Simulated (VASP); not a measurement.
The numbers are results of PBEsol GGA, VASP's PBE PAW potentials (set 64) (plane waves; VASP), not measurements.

Input for VASP

### POSCAR
```
BaAl4
1.0
 -2.2651777263   2.2651777263   5.6380426030
  2.2651777263  -2.2651777263   5.6380426030
  2.2651777263   2.2651777263  -5.6380426030
Ba Al
1 4
Cartesian
  0.0000000000   0.0000000000   0.0000000000
  0.0000000000   2.2651777263   2.8190213015
  2.2651777263   0.0000000000   2.8190213015
  0.0000000000  -0.0000000000   4.2907103812
  2.2651777263   2.2651777263   1.3473322218
```

File KPOINTS:
```
Regular mesh
0
gamma
9 9 9
```

**INCAR**
```
# general
SYSTEM   =  BaAl4
PREC     =  Accurate
ENCUT    =  400
LREAL    =  .False.   # projection in real space or not
LASPH    =  .True.

# electronic loop
EDIFF    =  1E-6   # SCF stop (eV)
NELM     =  100
ALGO     =  Normal   # blocked Davidson
LMAXMIX  =  4   # l cut-off of mixed one-centre charges

# smearing
ISMEAR   =  1   # Methfessel-Paxton
SIGMA    =  0.1

# functional
GGA      =  PS

# ions
IBRION   =  2
NSW      =  60
ISIF     =  3   # ions, shape and volume
EDIFFG   =  -0.02

# output
LWAVE    =  .False.
LCHARG   =  .False.
```

POTCAR, in this order: Ba_sv Al (PBE.64 set). Program: vasp_std.

Unless said otherwise, spin-orbit coupling is left out, though it shifts the bands of the heavy elements here.

Q: Predict the energy per atom (σ→0), volume per atom, band gap (on the k-mesh).

A: 
```
Property                                                    Result
------------------------  ----------------------------------------
energy per atom (σ→0)                               -3.934 eV/atom
band gap (on the k-mesh)  none (metal, semimetal or under 0.01 eV)
volume per atom                                     23.06 Å^3/atom
```

OSZICAR:
```
...
   3 F= -.19669531E+02 E0= -.19669489E+02  d E =-.172942E-02
       N       E                     dE             d eps       ncg     rms          rms(c)
DAV:   1    -0.196698297806E+02   -0.29897E-03   -0.75589E-03  2488   0.608E-01    0.694E-02
DAV:   2    -0.196696825515E+02    0.14723E-03   -0.37816E-04  2782   0.155E-01    0.351E-02
DAV:   3    -0.196696329915E+02    0.49560E-04   -0.28131E-04  3312   0.102E-01    0.100E-02
DAV:   4    -0.196696326984E+02    0.29306E-06   -0.10939E-05  2789   0.213E-02    0.675E-03
DAV:   5    -0.196696324539E+02    0.24458E-06   -0.18361E-06  2015   0.627E-03
   4 F= -.19669632E+02 E0= -.19669583E+02  d E =-.101014E-03
```

The compound is BaAl4 in the sg139 structure. This run relaxes it. Symmetry was kept, so distortions that lower it aren't found. The start is the result of an earlier pass.
